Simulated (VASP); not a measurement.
**Driving VASP from ASE on TiAs**

Do ASE scripts that read TiAs from different structure formats give one answer, and do several routes find one equilibrium volume? All runs use PBEsol. Left out of this account: 1 further run (fields: a reference on another mesh). The start is a computed cell from the Materials Project.

Program: VASP 6.6.1. Level of theory: PBEsol; plane waves and PAW (Ti_sv, As). Results are calculated unless marked as measured.

## Step 1: Set-up

The structure is hexagonal, space group P6_3/mmc (No. 194). The conventional cell has a = 3.644 Å, b = 3.644 Å, c = 12.043 Å, α = 90.00°, β = 90.00°, γ = 120.00°. Ti has 6 As at 2.54 to 2.64 Å nearest. Nearest to As lie 6 Ti at 2.54 Å. Nearest to As lie 6 Ti at 2.64 Å. Farther neighbours are not listed.

Coordinates:

```cif
data_structure
_symmetry_space_group_name_H-M 'P 1'
_symmetry_Int_Tables_number 1
_cell_length_a 3.6445
_cell_length_b 3.6445
_cell_length_c 12.0435
_cell_angle_alpha 90.000
_cell_angle_beta 90.000
_cell_angle_gamma 120.000
_cell_volume 138.53
loop_
_atom_site_label
_atom_site_type_symbol
_atom_site_fract_x
_atom_site_fract_y
_atom_site_fract_z
_atom_site_occupancy
Ti1 Ti 0.33333 0.66667 0.11749 1
Ti2 Ti 0.66667 0.33333 0.61749 1
Ti3 Ti 0.66667 0.33333 0.88251 1
Ti4 Ti 0.33333 0.66667 0.38251 1
As5 As 0.00000 0.00000 0.00000 1
As6 As 0.00000 0.00000 0.50000 1
As7 As 0.33333 0.66667 0.75000 1
As8 As 0.66667 0.33333 0.25000 1
```

## Step 2: Total energy, forces and stress (PBEsol, through ASE)

A single point through ASE, with the structure read from an extended xyz file.

run.py reads:

```python
import numpy as np
from ase.calculators.vasp import Vasp
from ase.io import read
from ase.dft.bandgap import bandgap

atoms = read('TiAs.xyz')

calc = Vasp(
    xc='pbesol',
    pp='PBE',
    prec='Accurate',
    encut=400,
    ediff=1e-06,
    nelm=100,
    ismear=-1,
    sigma=0.05,
    lreal=False,
    algo='Normal',
    nbands=42,
    lasph=True,
    lorbit=11,
    lwave=False,
    lcharg=False,
    kpar=8,
    isif=2,
    pp_version='64',
    setups={'Ti': '_sv', 'As': ''},
    kpts=(10, 10, 3),
    gamma=True,
    txt='vasp.out',
)
atoms.calc = calc

print("energy (eV):", round(atoms.get_potential_energy(), 6))
print("Fermi level (eV):", round(calc.get_fermi_level(), 4))
print("forces (eV/A):")
print(np.round(atoms.get_forces(), 4))
print("stress (GPa, Voigt, tension positive):", np.round(atoms.get_stress() * 160.21766, 3))
gap, p1, p2 = bandgap(calc, direct=False)
print("gap on the mesh (eV):", round(gap, 4))
```

TiAs.xyz reads:

```xyz
8
Lattice="3.6444535024 0.0000000000 0.0000000000 -1.8222267512 3.1561893160 0.0000000000 0.0000000000 0.0000000000 12.0434802800" Properties=species:S:1:pos:R:3 pbc="T T T"
Ti    -0.0000000182      2.1041262212      1.4150241468
Ti     1.8222267694      1.0520630948      7.4367642868
Ti     1.8222267694      1.0520630948     10.6284561332
Ti    -0.0000000182      2.1041262212      4.6067159932
As     0.0000000000      0.0000000000      0.0000000000
As     0.0000000000      0.0000000000      6.0217401400
As    -0.0000000182      2.1041262212      9.0326102100
As     1.8222267694      1.0520630948      3.0108700700
```

PAW data sets: Ti_sv and As (PBE family, release 64).

Run with:

```
> export ASE_VASP_COMMAND="mpirun -np 8 vasp_std"
> python run.py
```

Log:

```text
energy (eV): -61.612725
Fermi level (eV): 7.7817
forces (eV/A):
[[-0.     -0.     -0.0671]
 [-0.     -0.     -0.0671]
 [-0.      0.      0.0671]
 [ 0.     -0.      0.0671]
 [-0.      0.      0.    ]
 [-0.      0.      0.    ]
 [-0.      0.      0.    ]
 [-0.      0.      0.    ]]
stress (GPa, Voigt, tension positive): [ 3.861  3.861  3.636 -0.    -0.    -0.   ]
gap on the mesh (eV): 0.0
```

Wall time 10 s (8 MPI ranks of Intel Xeon 6975P-C (Granite Rapids), shared host); peak memory 2.1 GiB; 73 s of CPU time.

The logs omit lines about the potential files and the build; timing stands in the text.

ASE turned this into the INCAR:

```
ENCUT = 400.000000
SIGMA = 0.050000
EDIFF = 1.00e-06
ALGO = Normal
GGA = PS
PREC = Accurate
ISIF = 2
ISMEAR = -1
KPAR = 8
LORBIT = 11
NBANDS = 42
NELM = 100
LASPH = .TRUE.
LCHARG = .FALSE.
LWAVE = .FALSE.
LREAL = .FALSE.
```

ASE turned this into the KPOINTS:

```
KPOINTS created by Atomic Simulation Environment
0
Gamma
10 10 3
0 0 0
```

vasp.out:

```text
[banner, memory and clock lines left out]
running    8 mpi-ranks, on    1 nodes
 distrk:  each k-point on    1 cores,    8 groups
 distr:  one band on    1 cores,    1 groups

 POSCAR found type information on POSCAR TiAs
 POSCAR found :  2 types and       8 ions
|                                                                             |
|           W    W    AA    RRRRR   N    N  II  N    N   GGGG   !!!           |
|           W    W   A  A   R    R  NN   N  II  NN   N  G    G  !!!           |
|           W    W  A    A  R    R  N N  N  II  N N  N  G       !!!           |
|           W WW W  AAAAAA  RRRRR   N  N N  II  N  N N  G  GGG   !            |
|           WW  WW  A    A  R   R   N   NN  II  N   NN  G    G                |
|           W    W  A    A  R    R  N    N  II  N    N   GGGG   !!!           |
|                                                                             |
|     For optimal performance we recommend to set                             |
|       NCORE = 2 up to number-of-cores-per-socket                            |
|     NCORE specifies how many cores store one orbital (NPAR=cpu/NCORE).      |
|     This setting can greatly improve the performance of VASP for DFT.       |
|     The default, NCORE=1 might be grossly inefficient on modern             |
|     multi-core architectures or massively parallel machines. Do your        |
|     Unfortunately you need to use the default for GW and RPA                |
|     calculations (for HF NCORE is supported but not extensively tested      |
|     yet).                                                                   |
|                                                                             |

|                                                                             |
|               ----> ADVICE to this user running VASP <----                  |
|                                                                             |
|     You enforced a specific xc type in the INCAR file but a different       |
|     [... a line on the potential file left out ...]
|     I HOPE YOU KNOW WHAT YOU ARE DOING!                                     |
|                                                                             |

 LDA part: xc-table for (Slater+PW92), standard interpolation
 POSCAR, INCAR and KPOINTS ok, starting setup
 FFT: planning ... GRIDC
 FFT: planning ... GRID_SOFT
 FFT: planning ... GRID
 WAVECAR not read
 entering main loop
       N       E                     dE             d eps       ncg     rms          rms(c)
DAV:   1     0.752485530477E+03    0.75249E+03   -0.28798E+04  2352   0.151E+03
DAV:   2     0.422880428156E+02   -0.71020E+03   -0.69512E+03  2352   0.488E+02
DAV:   3    -0.594885102869E+02   -0.10178E+03   -0.99969E+02  3648   0.159E+02
DAV:   4    -0.703890487099E+02   -0.10901E+02   -0.10861E+02  3520   0.468E+01
DAV:   5    -0.709861722582E+02   -0.59712E+00   -0.59669E+00  3536   0.103E+01    0.231E+01
DAV:   6    -0.620415393331E+02    0.89446E+01   -0.77237E+01  3040   0.519E+01    0.618E+00
DAV:   7    -0.616743507068E+02    0.36719E+00   -0.92995E+00  3232   0.177E+01    0.409E+00
DAV:   8    -0.616286953941E+02    0.45655E-01   -0.71633E-01  3228   0.440E+00    0.104E+00
DAV:   9    -0.616254880748E+02    0.32073E-02   -0.11693E-01  3470   0.222E+00    0.399E-01
DAV:  10    -0.616266175091E+02   -0.11294E-02   -0.44516E-03  3382   0.461E-01    0.741E-02
DAV:  11    -0.616265853398E+02    0.32169E-04   -0.89402E-04  3774   0.184E-01    0.342E-02
DAV:  12    -0.616265742096E+02    0.11130E-04   -0.14050E-04  3480   0.638E-02    0.105E-02
DAV:  13    -0.616265695999E+02    0.46097E-05   -0.18022E-05  3392   0.296E-02    0.320E-03
DAV:  14    -0.616265704338E+02   -0.83384E-06   -0.57549E-07  1942   0.633E-03
   1 F= -.61626570E+02 E0= -.61612725E+02  d E =-.276908E-01
```

Parts of OUTCAR (step 2):

```text
ion  position               nearest neighbor table
   1  0.333  0.667  0.117-   5 2.54   5 2.54   5 2.54   8 2.64   8 2.64   8 2.64
   2  0.667  0.333  0.617-   6 2.54   6 2.54   6 2.54   7 2.64   7 2.64   7 2.64
   3  0.667  0.333  0.883-   5 2.54   5 2.54   5 2.54   7 2.64   7 2.64   7 2.64
   4  0.333  0.667  0.383-   6 2.54   6 2.54   6 2.54   8 2.64   8 2.64   8 2.64
   5  0.000  0.000  0.000-   1 2.54   3 2.54   3 2.54   1 2.54   3 2.54   1 2.54
   6  0.000  0.000  0.500-   2 2.54   4 2.54   2 2.54   4 2.54   2 2.54   4 2.54
   7  0.333  0.667  0.750-   2 2.64   3 2.64   2 2.64   3 2.64   2 2.64   3 2.64
   8  0.667  0.333  0.250-   1 2.64   4 2.64   1 2.64   4 2.64   1 2.64   4 2.64

  LATTYP: Found a hexagonal cell.
 ALAT       =     3.6444535024
 C/A-ratio  =     3.3046052781

 Subroutine GETGRP returns: Found 24 space group operations
 (whereof 12 operations were pure point group operations)

The static configuration has the point symmetry D_3d.
 The point group associated with its full space group is D_6h.

 Found     28 irreducible k-points:

   k-points           NKPTS =     28   k-points in BZ     NKDIM =     28   number of bands    NBANDS=     42

   dimension x,y,z NGX =    24 NGY =   24 NGZ =   80
   dimension x,y,z NGXF=    48 NGYF=   48 NGZF=  160

   ENCUT  =  400.0 eV  29.40 Ry    5.42 a.u.   5.94  5.94 19.64*2*pi/ulx,y,z

   NELECT =      68.0000    total number of electrons

 k-points in reciprocal lattice and weights: KPOINTS created by Atomic Simulation Env
   0.00000000  0.00000000  0.00000000       0.003
   0.10000000 -0.00000000  0.00000000       0.020
   0.20000000 -0.00000000  0.00000000       0.020
   0.30000000  0.00000000  0.00000000       0.020
   0.40000000 -0.00000000  0.00000000       0.020
   0.50000000 -0.00000000  0.00000000       0.010
   0.10000000  0.10000000  0.00000000       0.020
   0.20000000  0.10000000  0.00000000       0.040
   0.30000000  0.10000000  0.00000000       0.040
[...]
0.40000000  0.20000000  0.33333333       0.040
   0.30000000  0.30000000  0.33333333       0.040

 average (electrostatic) potential at core
       1 -73.3637       2 -73.3637       3 -73.3637       4 -73.3637       5 -46.5408
       6 -46.5408       7 -46.3681       8 -46.3681

 E-fermi :   7.7817

 k-point     1 :       0.0000    0.0000    0.0000
  band No.  band energies     occupation
    ...
     30       7.0192      2.00000
     31       7.5122      1.99091
     32       7.5122      1.99091
     33       7.6219      1.92128
     34       7.6219      1.92128
     35       8.1863      0.00061
     36       8.1863      0.00061
     37       8.2598      0.00014
     38       8.2598      0.00014
     39       8.4366      0.00000
    ...

 k-point     2 :       0.1000   -0.0000    0.0000
  band No.  band energies     occupation
    ...
     30       6.7075      2.00000
     31       7.0015      2.00000
     32       7.1492      1.99999
     33       7.1580      1.99999
     34       7.7254      1.51035
     35       7.8429      0.45432
     36       8.1486      0.00130
     37       8.1904      0.00056
     38       8.2377      0.00022
     39       8.7768      0.00000
    ...

 k-point     3 :       0.2000   -0.0000    0.0000
  band No.  band energies     occupation
    ...
     30       5.9844      2.00000
     31       6.1547      2.00000
     32       6.6948      2.00000
     33       6.9352      2.00000
     34       7.5045      1.99220
     35       8.0164      0.01813
     36       8.1147      0.00256
     37       8.1475      0.00133
     38       8.2597      0.00014
     39       8.8329      0.00000
    ...

  Total       -3.3380673     -3.3380673     -3.1435221      0.0000000     -0.0000000      0.0000000
  in kB      -38.6063022    -38.6063022    -36.3562967      0.0000000     -0.0000000      0.0000000
  external PRESSURE =     -37.8563004 kB  Pullay stress =       0.0000000 kB

  energy-cutoff  :      400.00
  volume of cell :      138.53
      direct lattice vectors                 reciprocal lattice vectors
     3.644453502  0.000000000  0.000000000     0.274389562  0.158418887  0.000000000
    -1.822226751  3.156189316  0.000000000     0.000000000  0.316837775  0.000000000
     0.000000000  0.000000000 12.043480280     0.000000000  0.000000000  0.083032477

 POSITION                                       TOTAL-FORCE (eV/Angst)
 -----------------------------------------------------------------------------------
     -0.00000      2.10413      1.41502        -0.000000     -0.000000     -0.067098
      1.82223      1.05206      7.43676        -0.000000     -0.000000     -0.067098
      1.82223      1.05206     10.62846        -0.000000      0.000000      0.067098
     -0.00000      2.10413      4.60672         0.000000     -0.000000      0.067098
      0.00000      0.00000      0.00000        -0.000000      0.000000      0.000000
      0.00000      0.00000      6.02174        -0.000000      0.000000      0.000000
     -0.00000      2.10413      9.03261        -0.000000      0.000000      0.000000
      1.82223      1.05206      3.01087        -0.000000      0.000000      0.000000
 -----------------------------------------------------------------------------------
    total drift:                               -0.000019      0.000020     -0.000000

  FREE ENERGIE OF THE ION-ELECTRON SYSTEM (eV)
  ---------------------------------------------------
  free  energy   TOTEN  =       -61.6265704338 eV

  energy  without entropy=      -61.5988795841  energy(sigma->0) =      -61.61272501

 total charge
# of ion       s       p       d       tot
------------------------------------------
    1        2.159   6.126   1.964  10.249
    2        2.159   6.126   1.964  10.249
    3        2.159   6.126   1.964  10.249
    4        2.159   6.126   1.964  10.249
    5        1.211   1.687   0.060   2.957
    6        1.211   1.687   0.060   2.957
    7        1.210   1.602   0.042   2.854
    8        1.210   1.602   0.042   2.854
--------------------------------------------------
tot         13.478  31.083   8.058  52.619

[... 3 further parts left out ...]
```

The PAW data sets were made with PBE, which is usual practice but a small mismatch for other functionals. At this level the cell is under a tension of 3.8 GPa, so at these settings it is away from equilibrium.

This step gave:

```
electronic steps        : 14
electrons               : 68
bands                   : 42
irreducible k points    : 28
symmetry operations     : 24
free energy (TOTEN)     : -61.6266 eV
energy at zero smearing : -61.6127 eV
Fermi energy            : 7.782 eV
pressure                : -3.786 GPa
metallic                : yes
```

Force by atom:

```tsv
atom	x (eV/Å)	y (eV/Å)	z (eV/Å)	size
Ti1	0.0000	0.0000	-0.0671	0.0671
Ti2	0.0000	0.0000	-0.0671	0.0671
Ti3	0.0000	0.0000	0.0671	0.0671
Ti4	0.0000	0.0000	0.0671	0.0671
As5	0.0000	0.0000	0.0000	0.0000
As6	0.0000	0.0000	0.0000	0.0000
As7	0.0000	0.0000	0.0000	0.0000
As8	0.0000	0.0000	0.0000	0.0000
```

The pressure is -3.79 GPa and the largest force 0.067 eV/Å, so the cell is not at a minimum at these settings.

(Continued in part 2 of 4.)

[Lines on the potential files, build, host, timing and source positions are cut from VASP's logs without a mark.]

[Logs are printed without paths, hosts, clocks, repeated set-up lines and the standing remarks that a program may print on its own settings, such as how far it seeks lower states.]

[Hosts, paths, dates, database ids (printed as entryN), source tags and the programs' standing remarks are cut or masked in the printed files.]

[A measured line is paired with the nearest computed mode of its activity, which favours agreement.]

[In band tables of VASP the shares of atoms and orbitals are scaled to a sum of 1 inside the atoms' spheres.]
